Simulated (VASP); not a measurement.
Method: PBE GGA, VASP's PBE PAW potentials (set 64) (plane waves; VASP 6.6.1).

VASP input:

### INCAR
```
LREAL  =  .FALSE.   ! projection in real space or not
ALGO  =  Normal
EDIFF  =  1E-7   ! SCF stop (eV)
ENCUT  =  480   ! plane-wave cut-off (eV)
LASPH  =  .TRUE.
SYSTEM  =  CuI
PREC  =  Accurate
LWAVE  =  .FALSE.
ISIF  =  2
ISMEAR  =  0   ! Gaussian
NELM  =  100   ! most electronic steps
LCHARG  =  .FALSE.
GGA  =  PE
SIGMA  =  0.05   ! width (eV)
LMAXMIX  =  4   ! l cut-off of mixed one-centre charges
```

File POSCAR:
```
CuI
1.0
  0.0000000000   3.0353534983   3.0353534983
  3.0353534983   0.0000000000   3.0353534983
  3.0353534983   3.0353534983   0.0000000000
Cu I
1 1
Cartesian
 -0.0000000000   0.0500000001   0.0000000000
  1.5176767492   1.5176767492   1.5176767492
```

### KPOINTS
```
Regular mesh
0
Gamma
8 8 8
```

POTCAR, in this order: Cu I (PBE.64 set). Program: vasp_std.

Unless said otherwise, spin-orbit coupling is left out, though it shifts the bands of the heavy elements here.

Predict the energy per atom (σ→0), largest force, band gap (on the k-mesh).

The energy per atom (σ→0) comes out as -2.779 eV/atom and the band gap (on the k-mesh) comes out as 1.12 eV. The largest force is 0.120 eV/Å.

OSZICAR:
```
...
DAV:  10    -0.555886765149E+01   -0.16437E-03   -0.70395E-04  3020   0.257E-01    0.656E-02
DAV:  11    -0.555890709898E+01   -0.39447E-04   -0.38794E-04  3123   0.596E-01    0.306E-02
DAV:  12    -0.555890505941E+01    0.20396E-05   -0.33524E-05  3915   0.115E-01    0.264E-02
DAV:  13    -0.555890367310E+01    0.13863E-05   -0.28418E-06  3785   0.410E-02    0.127E-02
DAV:  14    -0.555890339290E+01    0.28020E-06   -0.68818E-06  3391   0.804E-02    0.277E-03
DAV:  15    -0.555890370363E+01   -0.31073E-06   -0.95101E-07  2715   0.869E-03    0.455E-03
DAV:  16    -0.555890363950E+01    0.64133E-07   -0.27269E-08  1460   0.292E-03
   1 F= -.55589036E+01 E0= -.55589036E+01  d E =-.633480E-12
```

The compound is CuI in the zinc blende structure. This cell was strained or had an atom moved on purpose.
